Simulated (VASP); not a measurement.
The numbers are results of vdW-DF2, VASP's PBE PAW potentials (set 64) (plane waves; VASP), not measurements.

Input for VASP

File POSCAR:
```
ZrS2
1
    1.8202553323    -3.1527747401     0.0000000000
    1.8202553323     3.1527747401    -0.0000000000
   -0.0000000000     0.0000000000     5.7991755291
Zr S
1 2
Direct
  0.0000000000   0.0000000000   1.0000000000
  0.3333330000   0.6666670000   0.2492600743
  0.6666670000   0.3333330000   0.7507399257
```

**INCAR**
```
AGGAC=0.0
ALGO=Normal
EDIFF=1E-6
EDIFFG=-0.02
ENCUT=520
GGA=ML
IBRION=2
ISIF=3
ISMEAR=0
LASPH=.TRUE.
LCHARG=.FALSE.
LMAXMIX=4
LREAL=.FALSE.
LUSE_VDW=.TRUE.
LWAVE=.FALSE.
NELM=100
NSW=60
PREC=Accurate
SIGMA=0.05
SYSTEM=ZrS2
ZAB_VDW=-1.8867
```

KPOINTS:
```
K-points
0
G
  6 6 4
0 0 0
```

POTCAR, in this order: Zr_sv S (PBE.64 set). Program: vasp_std.

Energy and stress use the plane-wave basis of the starting cell.

What does the run give for the energy per atom (σ→0), volume per atom, band gap (on the k-mesh)?

| Item | Result |
|---|---|
| energy per atom (σ→0) | -4.964 eV/atom |
| band gap (on the k-mesh) | 1.08 eV |
| volume per atom | 24.87 Å³/atom |

File OSZICAR:
```
...
DAV:   1    -0.149297452372E+02   -0.40539E-01   -0.12110E+00   856   0.972E+00    0.161E+00
DAV:   2    -0.148989972845E+02    0.30748E-01   -0.93786E-02   888   0.278E+00    0.622E-01
DAV:   3    -0.148923263564E+02    0.66709E-02   -0.28724E-02  1112   0.113E+00    0.234E-01
DAV:   4    -0.148926813641E+02   -0.35501E-03   -0.14470E-03  1208   0.237E-01    0.178E-01
DAV:   5    -0.148930576356E+02   -0.37627E-03   -0.12488E-03  1328   0.179E-01    0.276E-02
DAV:   6    -0.148930627917E+02   -0.51561E-05   -0.73360E-05  1016   0.570E-02    0.208E-02
DAV:   7    -0.148930623448E+02    0.44693E-06   -0.57022E-06   896   0.192E-02
  11 F= -.14893062E+02 E0= -.14893062E+02  d E =-.402819E-03
```

The compound is ZrS2 in the 1T layered structure. This run relaxes it. Symmetry was kept, so distortions that lower it aren't found.
